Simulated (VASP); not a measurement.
Method: PW91 GGA, VASP's PBE PAW potentials (set 64) (plane waves; VASP).

A VASP calculation is set up with these files.

### KPOINTS
```
Automatic
0
Gamma
 14 14 14
0 0 0
```

POSCAR:
```
ZrN
4.504180
  0.0000000000   0.5000000231   0.5000000231
  0.5000000231   0.0000000000   0.5000000231
  0.5000000231   0.5000000231   0.0000000000
Zr N
1 1
Direct
  0.0000000000   0.0000000000   0.0000000000
  0.5000000000   0.5000000000   0.5000000000
```

**INCAR**
```
GGA = 91
ISIF = 2   ! forces and stress, cell fixed
LREAL = .False.   ! projection in real space or not
NELM = 100   ! most electronic steps
SIGMA = 0.1   ! width (eV)
ENCUT = 520   ! plane-wave cut-off (eV)
LMAXMIX = 4   ! l cut-off of mixed one-centre charges
SYSTEM = ZrN
LASPH = .True.
ISMEAR = 1   ! Methfessel-Paxton
LCHARG = .False.
PREC = Accurate
LWAVE = .False.
ALGO = Normal   ! blocked Davidson
EDIFF = 1E-7   ! SCF stop (eV)
```

POTCAR, in this order: Zr_sv N (PBE.64 set). Program: vasp_std.

The run wrote:

**OSZICAR**
```
       N       E                     dE             d eps       ncg     rms          rms(c)
DAV:   1     0.132320702598E+03    0.13232E+03   -0.96835E+03  2496   0.143E+03
DAV:   2    -0.172795303567E+02   -0.14960E+03   -0.14237E+03  2976   0.377E+02
DAV:   3    -0.236628664546E+02   -0.63833E+01   -0.63256E+01  3372   0.765E+01
DAV:   4    -0.239348401663E+02   -0.27197E+00   -0.27183E+00  3504   0.140E+01
DAV:   5    -0.239394659887E+02   -0.46258E-02   -0.46257E-02  3288   0.174E+00    0.249E+01
DAV:   6    -0.204173845373E+02    0.35221E+01   -0.17731E+01  2988   0.351E+01    0.104E+01
DAV:   7    -0.203692517468E+02    0.48133E-01   -0.11122E+00  3348   0.874E+00    0.724E+00
DAV:   8    -0.203571152311E+02    0.12137E-01   -0.17542E-01  2952   0.395E+00    0.107E+00
DAV:   9    -0.203513427207E+02    0.57725E-02   -0.44742E-02  3184   0.141E+00    0.421E-01
DAV:  10    -0.203512542401E+02    0.88481E-04   -0.34235E-03  2868   0.699E-01    0.234E-01
DAV:  11    -0.203512347042E+02    0.19536E-04   -0.23647E-04  2860   0.194E-01    0.380E-02
DAV:  12    -0.203512311940E+02    0.35102E-05   -0.53825E-06  3560   0.249E-02    0.935E-03
DAV:  13    -0.203512312406E+02   -0.46604E-07   -0.43785E-07  2880   0.796E-03
   1 F= -.20351231E+02 E0= -.20350909E+02  d E =-.966701E-03
```

### OUTCAR
```
------------------------ aborting loop because EDIFF is reached ----------------------------------------
  FORCE on cell =-STRESS in cart. coord.  units (eV):
  Direction    XX          YY          ZZ          XY          YZ          ZX
  --------------------------------------------------------------------------------------
  Total        2.5368506      2.5368506      2.5368506      0.0000000     -0.0000000      0.0000000
  in kB      177.9173071    177.9173071    177.9173071      0.0000000     -0.0000000      0.0000000
  external PRESSURE =     177.9173071 kB  Pullay stress =       0.0000000 kB
  volume of cell :       22.84
      direct lattice vectors                 reciprocal lattice vectors
     0.000000000  2.252090104  2.252090104    -0.222015984  0.222015984  0.222015984
     2.252090104  0.000000000  2.252090104     0.222015984 -0.222015984  0.222015984
     2.252090104  2.252090104  0.000000000     0.222015984  0.222015984 -0.222015984
  FREE ENERGIE OF THE ION-ELECTRON SYSTEM (eV)
  ---------------------------------------------------
  free  energy   TOTEN  =       -20.3512312406 eV

  energy  without entropy=      -20.3502645394  energy(sigma->0) =      -20.35090901
```
(Selected blocks of OUTCAR.)

The compound is ZrN in the rock salt structure. This cell is one point of a volume scan, at 0.94 of the reference volume. The electron count is odd and the run is not spin-polarised, which forces a metal.
